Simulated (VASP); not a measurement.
Data:

```xyz
2
Lattice="0.0000 2.9743 2.9743 2.9743 0.0000 2.9743 2.9743 2.9743 0.0000" Properties=species:S:1:pos:R:3 pbc="T T T"
Sn     0.0000     0.0000     0.0000
Se     2.9743     2.9743     2.9743
```

These are PBEsol GGA, VASP's PBE PAW potentials (set 64) (plane waves; VASP) values and carry that method's errors. Run with 500 eV cut-off, 8×8×8 Γ-centred mesh, Gaussian smearing of 0.050 eV, potentials Sn_d Se.

Energy and stress use the plane-wave basis of the starting cell.

Problem. The ions, cell shape and volume at an external pressure of 5.0 GPa are relaxed. Predict the relaxed structure.

Solution. 
```xyz
2
Lattice="0.0000 2.8998 2.8998 2.8998 0.0000 2.8998 2.8998 2.8998 0.0000" Properties=species:S:1:pos:R:3 pbc="T T T"
Sn     0.0000     0.0000     0.0000
Se     2.8998     2.8998     2.8998
```
Space group Fm-3m (225), at a tolerance of 0.03 Å.

Problem. How do energy and volume change from the first to the last step?

Solution. The energy (σ→0) changes by +27.6 meV/atom and the volume by -7.3 %, in 3 ionic steps.

```csv
step,E(σ→0) (eV),max force (eV/Å),pressure (GPa),volume (Å³)
1,-8.9856,0.000,-0.07,52.62
2,-8.8342,0.000,9.00,46.53
3,-8.9303,0.000,4.99,48.77
```

The structure was generated: SnSe was put into the rock salt type (Fm-3m), which need not be its known phase. This run relaxes it under an external pressure of 5 GPa. Symmetry was kept, so distortions that lower it aren't found.
